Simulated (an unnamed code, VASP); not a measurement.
## Ta (Sigma5 (310)[001] symmetric tilt boundary in Ta) in two plane-wave programs

Wanted: the spread between two codes on one cell, functional and k mesh. The cell is taken from a series of runs on this material, whose earlier steps may have relaxed, scaled, displaced or heated it; both programs get it as it stands.

Main program and level: unnamed code; plane waves, with VASP 6.6.1 beside it; PBE.

### 1. The starting structure

The cell holds 40 atoms: 40 Ta. Cell: a = 6.640 Å, b = 5.506 Å, c = 21.670 Å, α = 90.0°, β = 90.0°, γ = 107.5°. It derives from Ta. Two grains of Ta, one the mirror image of the other in the boundary plane, two boundaries a cell; of 5 trial joints (lateral shifts, openings, close atoms taken out) the lowest after a short relaxation with the MACE-MP-0b2 potential was kept (shift [0.333, 0.667] of the surface cell, opening 1.44 A, one of each pair under 2.02 A removed), then its atoms and the cell's length along the normal were relaxed with that potential. Lattice constants are starting values near those of PBE. The structure's axis is c.

### 2. The unnamed code: single point, PBE

The unnamed code runs on its default PAW (the set named soft_2) files.

With cell and atoms fixed, the geometry can't cause a difference; cores, projectors, grids and the points listed under the comparison can.

Input file input.yaml:

```yaml
crystal:
  lattice:
    - [6.64, 0.0, 0.0]
    - [-1.66, 5.24938, 0.0]
    - [0.0, 0.0, 21.67005]
  atoms:
    - { symbol: Ta, position: [0.15722, 0.62888, 0.99204] }
    - { symbol: Ta, position: [0.30771, 0.23083, 0.05463] }
    - { symbol: Ta, position: [0.45449, 0.81796, 0.09606] }
    - { symbol: Ta, position: [0.10791, 0.43162, 0.14659] }
    - { symbol: Ta, position: [0.25758, 0.03033, 0.19258] }
    - { symbol: Ta, position: [0.40797, 0.63187, 0.24199] }
    - { symbol: Ta, position: [0.0584, 0.23359, 0.2913] }
    - { symbol: Ta, position: [0.20818, 0.8327, 0.33726] }
    - { symbol: Ta, position: [0.36169, 0.44675, 0.38789] }
    - { symbol: Ta, position: [0.00834, 0.03337, 0.42904] }
    - { symbol: Ta, position: [0.30833, 0.2333, 0.92904] }
    - { symbol: Ta, position: [0.45498, 0.81992, 0.88789] }
    - { symbol: Ta, position: [0.60849, 0.43396, 0.83726] }
    - { symbol: Ta, position: [0.25827, 0.03308, 0.7913] }
    - { symbol: Ta, position: [0.4087, 0.63479, 0.74199] }
    - { symbol: Ta, position: [0.55908, 0.23633, 0.69258] }
    - { symbol: Ta, position: [0.20876, 0.83504, 0.64659] }
    - { symbol: Ta, position: [0.36218, 0.44871, 0.59606] }
    - { symbol: Ta, position: [0.50896, 0.03583, 0.55463] }
    - { symbol: Ta, position: [0.15945, 0.63779, 0.49204] }
    - { symbol: Ta, position: [0.65722, 0.62888, 0.99204] }
    - { symbol: Ta, position: [0.80771, 0.23083, 0.05463] }
    - { symbol: Ta, position: [0.95449, 0.81796, 0.09606] }
    - { symbol: Ta, position: [0.60791, 0.43162, 0.14659] }
    - { symbol: Ta, position: [0.75758, 0.03033, 0.19258] }
    - { symbol: Ta, position: [0.90797, 0.63187, 0.24199] }
    - { symbol: Ta, position: [0.5584, 0.23359, 0.2913] }
    - { symbol: Ta, position: [0.70818, 0.8327, 0.33726] }
    - { symbol: Ta, position: [0.86169, 0.44675, 0.38789] }
    - { symbol: Ta, position: [0.50834, 0.03337, 0.42904] }
    - { symbol: Ta, position: [0.80833, 0.2333, 0.92904] }
    - { symbol: Ta, position: [0.95498, 0.81992, 0.88789] }
    - { symbol: Ta, position: [0.10849, 0.43396, 0.83726] }
    - { symbol: Ta, position: [0.75827, 0.03308, 0.7913] }
    - { symbol: Ta, position: [0.9087, 0.6348, 0.74199] }
    - { symbol: Ta, position: [0.05908, 0.23633, 0.69258] }
    - { symbol: Ta, position: [0.70876, 0.83504, 0.64659] }
    - { symbol: Ta, position: [0.86218, 0.44871, 0.59606] }
    - { symbol: Ta, position: [0.00896, 0.03583, 0.55463] }
    - { symbol: Ta, position: [0.65945, 0.63779, 0.49204] }
kpoints:
  mp_grid: { grid: [4, 5, 1] }
hamiltonian:
  xc: pbe
scf:
  occupations: { method: fermi_dirac, width: 0.1 }
output:
  forces: true
```

The run is started by

```bash
$ dft run input.yaml --threads 5 --pin off --max-ram 76800MiB --backend cuda --events-out ev --progress --plain --runs-dir out
```

Numbers of over 12 decimals in the logs are rounded to 6 here.

What it wrote:

```text
Warning: the atoms were moved onto the symmetric positions of the space group found under crystal.symmetry.tolerance 1.0e-5 (fractional; no operation is sought that the atoms, as they stand in a round, miss by more than twice it, and no atom is moved by as much as it), and the run uses the moved positions. Before a round's move an operation carried an atom to 5.83e-5 Å from where it should land, the largest such dist [...]
Engine: dft, x86_64-unknown-linux-gnu
Pseudopotentials: kind: paw
Pseudopotential: Ta, paw, valence charge 13, recommended cutoff 420 eV (normal), Ta.paw
Functional definition: PBE
  parameter kappa = 0.804
  parameter beta = 0.066725
  exchange = pbe_x(kappa = kappa, mu = beta*pi^2/3)
  correlation = pbe_c(beta = beta)
concurrent solve slots: 4 of 5 are kept, ahead of what memory takes: no pass of the eigensolver takes more rounds on 4
device memory: the entry about to start is reckoned to put 12.0 GiB on a device that reports 78.6 GiB free
GPU FFT provider: cuFFT
GPU libraries: cuBLAS 13.8.2, cuFFT 12.4.0, cuSOLVER 12.3.4
Crystal: 40 atoms, lattice volume = 755.329 Å³
Basis set: ecut = 420 eV, 14749 PW (Γ), exchange–correlation on 90×80×300 points (8 copies of the dense FFT grid, shifted against one another)
Bands: 312, of which v1, the nominal top of the filled ones, is band 260 counted from 1 (259 counted from 0)
Symmetry: 4 space group operations
Space group: Cmc21 (ITA 36), of the structure as read, at distance tolerance 9.1e-5 Å
k-points: 11 of 20
Non-local potential: Ta, projectors of the file, l = 0: 3, l = 1: 2, l = 2: 2, l = 3: 1
PAW form: soft (Blöchl's): semilocal exchange-correlation on the pseudo side does not see the compensation charge
PAW one-centre angular grid: Ta, 590 points (default); XC on 64 Gauss nodes
Initial density: superposition of atomic densities (neutral atoms: chi_scale 0, normalization atom), corrected by the library's trained network
Initial wavefunctions: pseudopotential atomic-orbital guess
GPU buffer pool allocated for 270000 grid points (all kernels)
GPU transforms: local potential and band sums: pruned to the plane-wave sphere, on 45×40×150
Functional: x = pbe(κ = 0.804, μ = 0.219515), c = pbe(β = 0.066725)
SCF iter   1: F=—  HF=-397284.430208 eV  |F-HF|=—  |Δ(HF+E_count)|=         —  Δρ=4.67e-3  dr2=5.20e-1  ethr=1.77e-3  ⟨swp⟩=6.7  Hψ=14391  notcnv=0  defer=11
preconditioner: auto → Kerker (q_TF=auto, 2.564 Å⁻¹)  [metal: Δε(μ)=0.004 eV  Ē_g=3.873 eV  σ=0.100 eV  W_gap=0.01  n_scr=208 (ndim 8)  ℏωp=19.1 eV  f_vac=0.000  D(μ)=47.39/eV (n_scr^D=482)]
SCF iter   2: F=—  HF=-397284.393463 eV  |F-HF|=—  |Δ(HF+E_count)|=   3.67e-2  Δρ=2.59e-3  dr2=1.75e-1  ethr=1.00e-4  ⟨swp⟩=1.3  Hψ=3958  notcnv=0  defer=12
SCF iter   3: F=—  HF=-397284.382123 eV  |F-HF|=—  |Δ(HF+E_count)|=   1.13e-2  Δρ=4.99e-4  dr2=5.46e-3  ethr=3.36e-5  ⟨swp⟩=1.9  Hψ=3739  notcnv=0  defer=12
SCF iter   4: F=—  HF=-397284.384252 eV  |F-HF|=—  |Δ(HF+E_count)|=   2.13e-3  Δρ=1.99e-4  dr2=5.24e-4  ethr=1.05e-6  ⟨swp⟩=2.0  Hψ=4139  notcnv=0  defer=12
SCF iter   5: F=—  HF=-397284.379017 eV  |F-HF|=—  |Δ(HF+E_count)|=   5.24e-3  Δρ=9.37e-5  dr2=1.20e-4  ethr=1.01e-7  ⟨swp⟩=2.0  Hψ=4320  notcnv=0  defer=12
SCF iter   6: F=—  HF=-397284.378985 eV  |F-HF|=—  |Δ(HF+E_count)|=   3.13e-5  Δρ=2.35e-5  dr2=1.68e-5  ethr=2.30e-8  ⟨swp⟩=2.0  Hψ=4484  notcnv=0  defer=12
SCF iter   7: F=—  HF=-397284.381221 eV  |F-HF|=—  |Δ(HF+E_count)|=   2.24e-3  Δρ=5.35e-6  dr2=1.28e-6  ethr=3.24e-9  ⟨swp⟩=2.0  Hψ=4315  notcnv=0  defer=12
SCF iter   8: F=-397284.381221 eV  HF=-397284.381221 eV  |F-HF|=1.75e-8  |Δ(HF+E_count)|=   9.70e-8  Δρ=9.14e-7  dr2=2.15e-8  ethr=1.92e-11  ⟨swp⟩=2.9  Hψ=11046  notcnv=0
SCF 1 converged in 8 iterations: F = -397284.381221 eV  dr2 = 2.15e-8
  greatest PAW one-centre occupation: 1.000 electrons in one spin orbital (limit 2), on the Ta atom at site 32 (counted from 0), in its partial waves of l = 0
SCF converged after 8 iterations
Free energy (F): -397284.381221 eV
Harris-Foulkes:  -397284.381221 eV  (|F-HF|=1.75e-8)
Internal energy: -397282.815279 eV  (E = F + TS)
E sigma→0 (E₀):  -397283.598250 eV
Entropy (-TS):   -1.565941 eV (-39.149 meV/atom)
Fermi energy:    17.768891 eV
--- Per-component energies (eV) ---
  E_band       = -4656.503596
  E_kinetic    = 14606.176619
  E_local      = -24126.252839  (includes V_loc(G=0)·N_el)
  E_nonlocal   = 590.468964
  E_hartree    = 8464.412019
  E_xc         = -8723.431524
  E_vxc        = -8142.139631  (∫ρ·V_xc dr)
  E_paw        = -335861.536330  (= ΣΔE_a)
  E_vpaw       = -4513.587189  (= ΣTr[D̂ρ^β])
  E_aug_tail   = 0.005853  (compensation charges beyond the density's cutoff)
  E_ewald      = -52232.658040
  E_smearing   = -1.565941  (= −TS)
  E_closure    = -0.000000  (closes the sum)
  Σ components = -397284.381221   (vs F -397284.381221, Δ=0.00e0)
--- Forces (eV/Å), atoms counted from 1 ---
  atom   1  Ta     0.00494783    -0.05285470    -0.00446502
  atom   2  Ta    -0.00063023    -0.12190688    -0.44789390
  atom   3  Ta     0.00057472     0.17469982    -0.11032222
  atom   4  Ta    -0.00372421     0.08860494    -0.23040060
  atom   5  Ta    -0.00240223     0.01556426    -0.05616134
  atom   6  Ta     0.00023232     0.00489074    -0.01007966
  atom   7  Ta     0.00231534     0.00102087     0.05348201
  atom   8  Ta     0.00371659    -0.10486768     0.22907820
  atom   9  Ta    -0.00041065    -0.18920821     0.11992575
  atom  10  Ta     0.00012205     0.12093066     0.45683627
  atom  11  Ta    -0.00012205    -0.12093066     0.45683627
  atom  12  Ta     0.00041065     0.18920821     0.11992575
  atom  13  Ta    -0.00371659     0.10486768     0.22907820
  atom  14  Ta    -0.00231534    -0.00102087     0.05348201
  atom  15  Ta    -0.00023232    -0.00489074    -0.01007966
  atom  16  Ta     0.00240223    -0.01556426    -0.05616134
  atom  17  Ta     0.00372421    -0.08860494    -0.23040060
  atom  18  Ta    -0.00057472    -0.17469982    -0.11032222
  atom  19  Ta     0.00063023     0.12190688    -0.44789390
  atom  20  Ta    -0.00494783     0.05285470    -0.00446502
  atom  21  Ta     0.00494783    -0.05285470    -0.00446502
  atom  22  Ta    -0.00063023    -0.12190688    -0.44789390
  atom  23  Ta     0.00057472     0.17469982    -0.11032222
  atom  24  Ta    -0.00372421     0.08860494    -0.23040060
[...]
atom  33  Ta    -0.00371659     0.10486768     0.22907820
  atom  34  Ta    -0.00231534    -0.00102087     0.05348201
  atom  35  Ta    -0.00023232    -0.00489074    -0.01007966
  atom  36  Ta     0.00240223    -0.01556426    -0.05616134
  atom  37  Ta     0.00372421    -0.08860494    -0.23040060
  atom  38  Ta    -0.00057472    -0.17469982    -0.11032222
  atom  39  Ta     0.00063023     0.12190688    -0.44789390
  atom  40  Ta    -0.00494783     0.05285470    -0.00446502
  max |Σ_I F_I| component: 2.08e-6 eV/Å
```

Elapsed: 3.4 s, on 1 × NVIDIA H100 80GB HBM3 with 5 threads of AMD EPYC 7R13 (Zen 3), shared host; peak memory 1.2 GiB.

### 3. VASP: single point, PBE

The same cell, functional, mesh and smearing now go to VASP, with its own data sets.

Lines of VASP's logs that name or quote its potential files are left out.

Input file INCAR:

```
SYSTEM = Ta
PREC = Accurate
ENCUT = 400
EDIFF = 1E-06
NELM = 120
ISMEAR = -1
SIGMA = 0.1
LREAL = Auto
ALGO = Normal
GGA = PE
NBANDS = 256
LASPH = .TRUE.
LORBIT = 11
LWAVE = .FALSE.
LCHARG = .FALSE.
ISIF = 2
GGA_COMPAT = .FALSE.
KPAR = 4
```

Input file POSCAR:

```
Ta
1.0
    6.6400000000      0.0000000000      0.0000000000
   -1.6600000000      5.2493800000      0.0000000000
    0.0000000000      0.0000000000     21.6700500000
Ta
40
Direct
    0.1572175000      0.6288750000      0.9920400000
    0.3077075000      0.2308300000      0.0546300000
    0.4544875000      0.8179550000      0.0960600000
    0.1079075000      0.4316200000      0.1465900000
    0.2575825000      0.0303300000      0.1925800000
    0.4079675000      0.6318675000      0.2419900000
    0.0583975000      0.2335850000      0.2913000000
    0.2081775000      0.8327000000      0.3372600000
    0.3616875000      0.4467450000      0.3878900000
    0.0083375000      0.0333650000      0.4290400000
    0.3083275000      0.2332950000      0.9290400000
    0.4549775000      0.8199150000      0.8878900000
    0.6084875000      0.4339600000      0.8372600000
    0.2582675000      0.0330750000      0.7913000000
    0.4086975000      0.6347925000      0.7419900000
    0.5590825000      0.2363300000      0.6925800000
    0.2087575000      0.8350400000      0.6465900000
    0.3621775000      0.4487050000      0.5960600000
    0.5089575000      0.0358300000      0.5546300000
    0.1594475000      0.6377850000      0.4920400000
    0.6572175000      0.6288750000      0.9920400000
    0.8077075000      0.2308300000      0.0546300000
    0.9544875000      0.8179550000      0.0960600000
    0.6079075000      0.4316200000      0.1465900000
    0.7575825000      0.0303300000      0.1925800000
    0.9079675000      0.6318675000      0.2419900000
    0.5583975000      0.2335850000      0.2913000000
    0.7081775000      0.8327000000      0.3372600000
    0.8616875000      0.4467450000      0.3878900000
    0.5083375000      0.0333650000      0.4290400000
    0.8083275000      0.2332950000      0.9290400000
    0.9549775000      0.8199150000      0.8878900000
    0.1084875000      0.4339600000      0.8372600000
    0.7582675000      0.0330750000      0.7913000000
    0.9086975000      0.6347925000      0.7419900000
    0.0590825000      0.2363300000      0.6925800000
    0.7087575000      0.8350400000      0.6465900000
    0.8621775000      0.4487050000      0.5960600000
    0.0089575000      0.0358300000      0.5546300000
    0.6594475000      0.6377850000      0.4920400000
```

Input file KPOINTS:

```
Automatic mesh
0
Gamma
4 5 1
0 0 0
```

The projector-augmented-wave data sets are Ta_pv (PBE family, release 64).

The run is started by

```bash
$ mpirun -np 4 vasp_std
```

What it wrote:

```text
[banner, memory and clock lines left out]
running    4 mpi-ranks, on    1 nodes
[...]
LDA part: xc-table for (Slater+PW92), standard interpolation
 POSCAR, INCAR and KPOINTS ok, starting setup
[...]
entering main loop
       N       E                     dE             d eps       ncg     rms          rms(c)
DAV:   1     0.445364034384E+04    0.44536E+04   -0.21092E+05  5704   0.149E+03
DAV:   2    -0.190116928269E+03   -0.46438E+04   -0.45247E+04  5840   0.493E+02
DAV:   3    -0.473404857633E+03   -0.28329E+03   -0.26418E+03  7208   0.100E+02
DAV:   4    -0.487974674181E+03   -0.14570E+02   -0.13699E+02  6736   0.173E+01
[...]
DAV:  18    -0.466883076207E+03    0.20589E-04   -0.13728E-04  7048   0.385E-02    0.134E-02
DAV:  19    -0.466883070245E+03    0.59627E-05   -0.16284E-05  6392   0.137E-02    0.743E-03
DAV:  20    -0.466883069993E+03    0.25197E-06   -0.41800E-06  5024   0.606E-03
   1 F= -.46688307E+03 E0= -.46609955E+03  d E =-.156704E+01
```

Parts of OUTCAR (step 3):

```text
  Total      -10.8274040     -8.0899048     -6.6660478      0.3246378      0.0000000      0.0000000
  in kB      -22.9667170    -17.1600279    -14.1397914      0.6886106      0.0000000      0.0000000
  external PRESSURE =     -18.0888454 kB  Pullay stress =       0.0000000 kB

 POSITION                                       TOTAL-FORCE (eV/Angst)
 -----------------------------------------------------------------------------------
     -0.00001      3.30120     21.49756         0.005080     -0.054033     -0.004538
      1.66000      1.21171      1.18383         0.000010     -0.120917     -0.445592
      1.65999      4.29376      2.08163         0.000603      0.176769     -0.115346
      0.00002      2.26574      3.17661        -0.004273      0.087748     -0.231333
      1.66000      0.15921      4.17322        -0.002692      0.012864     -0.055306
      1.66000      3.31691      5.24394         0.000581      0.004211     -0.010378
      0.00001      1.22618      6.31249         0.003119      0.003220      0.052265
      0.00002      4.37116      7.30844         0.003380     -0.104869      0.231223
      1.66001      2.34513      8.40560        -0.000828     -0.190023      0.124726
     -0.00002      0.17515      9.29732         0.000366      0.119170      0.454279
      1.66002      1.22465     20.13234        -0.000366     -0.119170      0.454279
      1.65999      4.30405     19.24062         0.000828      0.190023      0.124726
      3.31998      2.27802     18.14347        -0.003380      0.104869      0.231223
      1.65999      0.17362     17.14751        -0.003119     -0.003220      0.052265
[...]
-----------------------------------------------------------------------------------
    total drift:                               -0.000111      0.000075      0.029699

  FREE ENERGIE OF THE ION-ELECTRON SYSTEM (eV)
  ---------------------------------------------------
  free  energy   TOTEN  =      -466.8830699925 eV

  energy  without entropy=     -465.3160285167  energy(sigma->0) =     -466.09954925

[... 2 further parts left out ...]
[key lines of the parts left out:]
E-fermi :   5.2178
```

The run ends at a pressure of -1.81 GPa, with forces up to 0.47 eV/Å.

### 4. Side by side

Known differences besides the potentials themselves: the data sets hold 520 valence electrons in the unnamed code (on its default PAW (the set named soft_2) files) and 440 in VASP; the cutoff is 420 eV in the unnamed code and 400 eV in VASP (PREC = Accurate, projectors in real space). Total energies have different zeros and are not compared.

Forces on 10 of the 40 atoms, those with the largest forces and the largest differences (eV/Å; atoms numbered as in POSCAR):

```csv
atom,"unnamed code x, y, z","VASP x, y, z"
Ta2,"-0.001, -0.122, -0.448","0.000, -0.121, -0.446"
Ta3,"0.001, 0.175, -0.110","0.001, 0.177, -0.115"
Ta10,"0.000, 0.121, 0.457","0.000, 0.119, 0.454"
Ta11,"0.000, -0.121, 0.457","0.000, -0.119, 0.454"
Ta18,"-0.001, -0.175, -0.110","-0.001, -0.177, -0.115"
Ta19,"0.001, 0.122, -0.448","0.000, 0.121, -0.446"
Ta22,"-0.001, -0.122, -0.448","0.000, -0.121, -0.446"
Ta23,"0.001, 0.175, -0.110","0.001, 0.177, -0.115"
Ta30,"0.000, 0.121, 0.457","0.000, 0.119, 0.454"
Ta31,"0.000, -0.121, 0.457","0.000, -0.119, 0.454"
```

The forces differ by 1.8 meV/Å r.m.s., which is 1.2 % of the r.m.s. force of 0.149 eV/Å (both taken over all components).

### 5. Outcome

| Quantity | Value |
| --- | --- |
| r.m.s. force difference (single point, PBE) | 1.8 meV/Å |

What this shows: The r.m.s. force difference is 1.8 meV/Å (single point, PBE), within the 12 meV/Å picked in this series as the mark of a large difference. The data sets hold unlike numbers of valence electrons (520 in the unnamed code and 440 in VASP), so part of the differences may come from the potentials. 1 further pair of this series is not shown here. How closely two codes agree says nothing of how well the functional describes the real material.

[Lines on the potential files, build, host, timing and source positions are cut from VASP's logs without a mark.]

[Logs are printed without paths, hosts, clocks, repeated set-up lines and the standing remarks that a program may print on its own settings, such as how far it seeks lower states.]

[Hosts, paths, dates, database ids (printed as entryN), source tags and the programs' standing remarks are cut or masked in the printed files.]

[VASP runs that did not converge can be left out without a line of their own.]
